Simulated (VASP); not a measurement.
Level of theory: r2SCAN meta-GGA, VASP's PBE PAW potentials (set 64) (plane waves; VASP).

Input for VASP

File KPOINTS:
```
Automatic mesh
0
Gamma
  9 9 9
0 0 0
```

INCAR:
```
ALGO = Normal
EDIFF = 1E-7
EDIFFG = -0.01
ENCUT = 520
IBRION = 2
ISIF = 4
ISMEAR = 0
LASPH = T
LCHARG = F
LMAXMIX = 4
LMIXTAU = T
LREAL = F
LWAVE = F
METAGGA = R2SCAN
NELM = 100
NSW = 30
PREC = Accurate
SIGMA = 0.05
SYSTEM = As
```

File POSCAR:
```
As
1
    5.2050339018    -1.8127550004     0.5112201822
    5.2050339018     1.8127550004     0.5112201822
    4.2790438294     0.0000000000     3.5113508921
As
2
Direct
  0.2116450813   0.2116450813   0.2116450813
  0.7883549187   0.7883549187   0.7883549187
```

POTCAR, in this order: As (PBE.64 set). Program: vasp_std.

The resulting files:

OUTCAR:
```
 ion  position               nearest neighbor table
   1  0.212  0.212  0.212-   2 2.51   2 2.51   2 2.51
   2  0.788  0.788  0.788-   1 2.51   1 2.51   1 2.51
  LATTYP: Found a trigonal (rhomboedric) cell.
 ALAT       =     5.5353233587
 COS(alpha) =     0.7855024947
 Subroutine PRICEL returns:
 Original cell was already a primitive cell.
 Subroutine GETGRP returns: Found 12 space group operations
The static configuration has the point symmetry D_3d.
The dynamic configuration has the point symmetry D_3d.
 Subroutine INISYM returns: Found 12 space group operations
 Subroutine IBZKPT returns following result:
 Found     85 irreducible k-points:

 Following reciprocal coordinates:
            Coordinates               Weight
  0.000000  0.000000  0.000000      1.000000
  0.111111 -0.000000 -0.000000      6.000000
  0.222222 -0.000000 -0.000000      6.000000
  0.333333 -0.000000 -0.000000      6.000000
  0.444444 -0.000000 -0.000000      6.000000
  0.111111  0.111111 -0.000000      6.000000
  0.222222  0.111111 -0.000000     12.000000
  0.333333  0.111111  0.000000     12.000000
  0.444444  0.111111 -0.000000     12.000000
 -0.444444  0.111111  0.000000     12.000000
 -0.333333  0.111111 -0.000000     12.000000
 -0.222222  0.111111  0.000000     12.000000
 -0.111111  0.111111  0.000000      6.000000
  0.222222  0.222222 -0.000000      6.000000
  0.333333  0.222222  0.000000     12.000000
  0.444444  0.222222 -0.000000     12.000000
 -0.444444  0.222222  0.000000     12.000000
 -0.333333  0.222222 -0.000000     12.000000
 -0.222222  0.222222  0.000000      6.000000
  0.333333  0.333333 -0.000000      6.000000
  0.444444  0.333333  0.000000     12.000000
 -0.444444  0.333333  0.000000     12.000000
 -0.333333  0.333333  0.000000      6.000000
  0.444444  0.444444 -0.000000      6.000000
 -0.444444  0.444444  0.000000      6.000000
  0.111111  0.111111  0.111111      2.000000
  0.222222  0.111111  0.111111      6.000000
  0.333333  0.111111  0.111111      6.000000
  0.444444  0.111111  0.111111      6.000000
 -0.444444  0.111111  0.111111      6.000000
 -0.333333  0.111111  0.111111      6.000000
 -0.222222  0.111111  0.111111      6.000000
 -0.111111  0.111111  0.111111      6.000000
  0.222222  0.222222  0.111111      6.000000
  0.333333  0.222222  0.111111     12.000000
  0.444444  0.222222  0.111111     12.000000
 -0.444444  0.222222  0.111111     12.000000
 -0.333333  0.222222  0.111111     12.000000
 -0.222222  0.222222  0.111111     12.000000
 -0.111111  0.222222  0.111111     12.000000
   k-points           NKPTS =     85   k-points in BZ     NKDIM =     85   number of bands    NBANDS=      9
   number of dos      NEDOS =    301   number of ions     NIONS =      2
   total plane-waves  NPLWV =  74088
   dimension x,y,z NGX =    42 NGY =   42 NGZ =   42
   dimension x,y,z NGXF=    84 NGYF=   84 NGZF=   84
   ions per type =               2
   PREC   = accura    normal or accurate (medium, high low for compatibility)
   ISTART =      0    job   : 0-new  1-cont  2-samecut
   ICHARG =      2    charge: 1-file 2-atom 10-const
   ISPIN  =      1    spin polarized calculation?
   LNONCOLLINEAR =      F non collinear calculations
   LSORBIT =      F    spin-orbit coupling
   INIWAV =      1    electr: 0-lowe 1-rand  2-diag
   ENCUT  =  520.0 eV  38.22 Ry    6.18 a.u.  10.29 10.29 10.29*2*pi/ulx,y,z
   NELM   =    100;   NELMIN=  2; NELMDL= -5     # of ELM steps
   EDIFF  = 0.1E-06   stopping-criterion for ELM
   LREAL  =      F    real-space projection
   NLSPLINE    = F    spline interpolate recip. space projectors
...
```

File OSZICAR:
```
       N       E                     dE             d eps       ncg     rms          rms(c)
DAV:   1     0.144829363988E+02    0.14483E+02   -0.42240E+03  1530   0.919E+02
DAV:   2    -0.292530895927E+02   -0.43736E+02   -0.42295E+02  2363   0.124E+02
DAV:   3    -0.310168534554E+02   -0.17638E+01   -0.17613E+01  1862   0.310E+01
DAV:   4    -0.310281786517E+02   -0.11325E-01   -0.11323E-01  1953   0.274E+00
DAV:   5    -0.310282155413E+02   -0.36890E-04   -0.36889E-04  1757   0.147E-01    0.346E+00
DAV:   6    -0.295122640470E+02    0.15160E+01   -0.23998E-01  1566   0.454E+00    0.227E+00
DAV:   7    -0.289116029861E+02    0.60066E+00   -0.38154E-01  1554   0.491E+00    0.439E-01
DAV:   8    -0.292726562057E+02   -0.36105E+00   -0.99716E-02  1540   0.285E+00    0.233E-01
DAV:   9    -0.292784270667E+02   -0.57709E-02   -0.16728E-01  1588   0.318E+00    0.108E-01
DAV:  10    -0.293715395345E+02   -0.93112E-01   -0.43003E-02  1532   0.208E+00    0.116E-01
DAV:  11    -0.293823561049E+02   -0.10817E-01   -0.77004E-04  1680   0.295E-01    0.887E-02
DAV:  12    -0.294084893845E+02   -0.26133E-01   -0.11244E-02  1540   0.106E+00    0.284E-02
DAV:  13    -0.294092033486E+02   -0.71396E-03   -0.53508E-04  1626   0.269E-01    0.181E-02
DAV:  14    -0.294092942809E+02   -0.90932E-04   -0.17976E-05  1902   0.481E-02    0.174E-02
DAV:  15    -0.294092384303E+02    0.55851E-04   -0.23880E-05  1541   0.461E-02    0.837E-03
DAV:  16    -0.294093429445E+02   -0.10451E-03   -0.53329E-05  1540   0.885E-02    0.704E-03
DAV:  17    -0.294093486540E+02   -0.57095E-05   -0.14017E-06  1998   0.130E-02    0.653E-03
DAV:  18    -0.294093486774E+02   -0.23454E-07   -0.12706E-08   885   0.103E-03
   1 F= -.29409349E+02 E0= -.29409349E+02  d E =-.294093E+02
       N       E                     dE             d eps       ncg     rms          rms(c)
DAV:   1    -0.294121010150E+02   -0.27524E-02   -0.25875E-01  1544   0.326E+00    0.151E-01
DAV:   2    -0.294133920209E+02   -0.12910E-02   -0.82432E-03  1705   0.686E-01    0.640E-02
DAV:   3    -0.294134848952E+02   -0.92874E-04   -0.39121E-04  1580   0.212E-01    0.349E-02
DAV:   4    -0.294135338731E+02   -0.48978E-04   -0.15259E-04  1562   0.134E-01    0.102E-02
DAV:   5    -0.294135544408E+02   -0.20568E-04   -0.49743E-05  1542   0.734E-02    0.605E-03
DAV:   6    -0.294135572717E+02   -0.28309E-05   -0.10915E-05  1575   0.338E-02    0.148E-03
DAV:   7    -0.294135599216E+02   -0.26499E-05   -0.11506E-06  1577   0.123E-02    0.418E-04
DAV:   8    -0.294135601100E+02   -0.18844E-06   -0.17207E-07  1573   0.460E-03    0.238E-04
DAV:   9    -0.294135601712E+02   -0.61124E-07   -0.33520E-08   795   0.182E-03
   2 F= -.29413560E+02 E0= -.29413560E+02  d E =-.421149E-02
       N       E                     dE             d eps       ncg     rms          rms(c)
DAV:   1    -0.294135616184E+02   -0.15084E-05   -0.10261E-04  1543   0.649E-02    0.304E-03
DAV:   2    -0.294135618371E+02   -0.21870E-06   -0.32803E-06  1682   0.136E-02    0.135E-03
DAV:   3    -0.294135616935E+02    0.14362E-06   -0.18276E-07  1578   0.474E-03    0.721E-04
DAV:   4    -0.294135615936E+02    0.99914E-07   -0.68064E-08  1178   0.306E-03
   3 F= -.29413562E+02 E0= -.29413562E+02  d E =-.421292E-02
       N       E                     dE             d eps       ncg     rms          rms(c)
DAV:   1    -0.294179089495E+02   -0.43473E-02   -0.16410E-01  1536   0.235E+00    0.186E-01
DAV:   2    -0.294167031729E+02    0.12058E-02   -0.57373E-03  1672   0.562E-01    0.941E-02
DAV:   3    -0.294156759930E+02    0.10272E-02   -0.36210E-03  1783   0.367E-01    0.353E-02
DAV:   4    -0.294158449982E+02   -0.16901E-03   -0.50102E-04  1553   0.222E-01    0.157E-02
DAV:   5    -0.294157474363E+02    0.97562E-04   -0.49428E-04  1537   0.229E-01    0.117E-02
DAV:   6    -0.294158587286E+02   -0.11129E-03   -0.27301E-04  1538   0.165E-01    0.305E-03
DAV:   7    -0.294158595689E+02   -0.84022E-06   -0.74867E-06  1579   0.262E-02    0.168E-03
DAV:   8    -0.294158584148E+02    0.11541E-05   -0.38327E-06  1565   0.226E-02    0.121E-03
DAV:   9    -0.294158597197E+02   -0.13050E-05   -0.23927E-06  1540   0.179E-02    0.176E-04
DAV:  10    -0.294158598811E+02   -0.16139E-06   -0.15301E-07  1585   0.487E-03    0.223E-04
DAV:  11    -0.294158598846E+02   -0.34947E-08   -0.63145E-09   797   0.100E-03
   4 F= -.29415860E+02 E0= -.29415860E+02  d E =-.229829E-02
       N       E                     dE             d eps       ncg     rms          rms(c)
DAV:   1    -0.294216019386E+02   -0.57421E-02   -0.35347E-01  1537   0.345E+00    0.273E-01
DAV:   2    -0.294189653732E+02    0.26366E-02   -0.12393E-02  1694   0.824E-01    0.138E-01
DAV:   3    -0.294166096892E+02    0.23557E-02   -0.79536E-03  1777   0.546E-01    0.522E-02
DAV:   4    -0.294170521115E+02   -0.44242E-03   -0.11345E-03  1554   0.335E-01    0.232E-02
DAV:   5    -0.294167580665E+02    0.29404E-03   -0.11090E-03  1536   0.345E-01    0.172E-02
DAV:   6    -0.294170746989E+02   -0.31663E-03   -0.60407E-04  1536   0.250E-01    0.455E-03
DAV:   7    -0.294170764188E+02   -0.17199E-05   -0.16246E-05  1577   0.386E-02    0.247E-03
DAV:   8    -0.294170735290E+02    0.28898E-05   -0.86651E-06  1569   0.343E-02    0.184E-03
DAV:   9    -0.294170767423E+02   -0.32133E-05   -0.52459E-06  1539   0.268E-02    0.270E-04
DAV:  10    -0.294170770477E+02   -0.30537E-06   -0.35919E-07  1613   0.734E-03    0.295E-04
DAV:  11    -0.294170770602E+02   -0.12441E-07   -0.16034E-08   839   0.159E-03
   5 F= -.29417077E+02 E0= -.29417077E+02  d E =-.351547E-02
```

OUTCAR:
```
------------------------ aborting loop because EDIFF is reached ----------------------------------------
  FORCE on cell =-STRESS in cart. coord.  units (eV):
  Direction    XX          YY          ZZ          XY          YZ          ZX
  --------------------------------------------------------------------------------------
  Total       -0.0416837     -0.0392774     -0.0395066     -0.0000000      0.0000000     -0.0007427
  in kB       -1.1449163     -1.0788231     -1.0851194     -0.0000000      0.0000000     -0.0203995
  external PRESSURE =      -1.1029529 kB  Pullay stress =       0.0000000 kB
  volume of cell :       58.33
      direct lattice vectors                 reciprocal lattice vectors
     5.305974074 -1.793773812  0.553844288     0.108323711 -0.278741944 -0.134988843
     5.305974074  1.793773812  0.553844288     0.108323711  0.278741944 -0.134988843
     4.389679963  0.000000000  3.522560915    -0.034062984  0.000000000  0.326332355
 POSITION                                       TOTAL-FORCE (eV/Angst)
 -----------------------------------------------------------------------------------
      3.15484      0.00000      0.97374         0.009298      0.000000      0.002870
     11.84679      0.00000      3.65651        -0.009298     -0.000000     -0.002870
 -----------------------------------------------------------------------------------
    total drift:                               -0.000000     -0.000000     -0.000000
  FREE ENERGIE OF THE ION-ELECTRON SYSTEM (eV)
  ---------------------------------------------------
  free  energy   TOTEN  =       -29.4170770602 eV

  energy  without entropy=      -29.4170770602  energy(sigma->0) =      -29.41707706

 reached required accuracy - stopping structural energy minimisation
```
(Selected blocks of OUTCAR.)

File CONTCAR:
```
As
   1.00000000000000
     5.3059740739846326   -1.7937738121378060    0.5538442882726659
     5.3059740739846326    1.7937738121378060    0.5538442882726659
     4.3896799626817318    0.0000000000000000    3.5225609146153589
  As
     2
Direct
     0.2102999653938311    0.2102999653938311    0.2102999654054276
     0.7897000346061689    0.7897000346061689    0.7897000345945724
```

The crystal is As with the symmetry of the A7 structure, but its layers lie much further apart than in real grey arsenic, and the cell is far too large. No dispersion correction was used. This cell is one point of a volume scan, at 1.03 of a reference volume that is itself far above that of grey arsenic, so energy and stress here don't describe the real solid near equilibrium. Symmetry was kept, so distortions that lower it aren't found.
